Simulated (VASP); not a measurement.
The input files of a VASP run:

**POSCAR**
```
MnSb
1.0
  2.0632883306  -3.5737203014   0.0000000000
  2.0632883306   3.5737203014   0.0000000000
  0.0000000000   0.0000000000   5.7129318558
Mn Sb
2 2
Cart
  0.0000000000   0.0000000000   2.8564659279
  0.0000000000   0.0000000000   0.0000000000
  2.0632883306   1.1912424829   1.4282329639
  2.0632883306  -1.1912424829   4.2846988918
```

INCAR:
```
SYSTEM = MnSb
PREC = Accurate
ENCUT = 520
EDIFF = 1E-6
NELM = 100
ALGO = Normal
LREAL = .FALSE.
LASPH = .TRUE.
ISMEAR = 1
SIGMA = 0.1
GGA = RE
LMAXMIX = 4
ISPIN = 2
MAGMOM = 3.6 3.6 0.0 0.0
LORBIT = 10
LWAVE = .FALSE.
LCHARG = .FALSE.
IBRION = 2
ISIF = 3
NSW = 60
EDIFFG = -0.02
```

**KPOINTS**
```
Regular mesh
0
G
  8 8 5
```

POTCAR, in this order: Mn_pv Sb (PBE.64 set). Program: vasp_std.

**Question.** Write an equivalent input for the unnamed code.

**Answer.** One equivalent input (not run):
Unnamed-code input:
```yaml
crystal:
  lattice:
    - [2.0632883, -3.5737203, 0.0000000]
    - [2.0632883, 3.5737203, 0.0000000]
    - [0.0000000, 0.0000000, 5.7129319]
  atoms:
    - { symbol: Mn, position: [0.0000000, 0.0000000, 0.5000000], spin: 3.6 }
    - { symbol: Mn, position: [0.0000000, 0.0000000, 0.0000000], spin: 3.6 }
    - { symbol: Sb, position: [0.3333330, 0.6666670, 0.2500000] }
    - { symbol: Sb, position: [0.6666670, 0.3333330, 0.7500000] }
kpoints:
  mp_grid: { grid: [8, 8, 5] }
hamiltonian:
  xc: revpbe
  pseudopotentials: { kind: paw }
magnetization: { spin_polarized: true }
scf:
  occupations: { method: methfessel_paxton, width: 0.1 }
  max_iter: 100
relax:
  max_steps: 60
  f_tol: 0.02
  cell: {}
output: { forces: true, stress: true, eigenvalues: true }
```
The two are equivalent in intent, not identical: each code has its own PAW files, so the cut-off isn't converted (ENCUT is set for VASP's; basis.ecutwfc is left out, and the unnamed code then takes the one that its files recommend); the unnamed code stops its SCF on the density residual and VASP on the energy change (EDIFF).

The compound is MnSb in the NiAs type structure. This run relaxes it. Symmetry was kept, so distortions that lower it aren't found. The start is the result of an earlier pass.
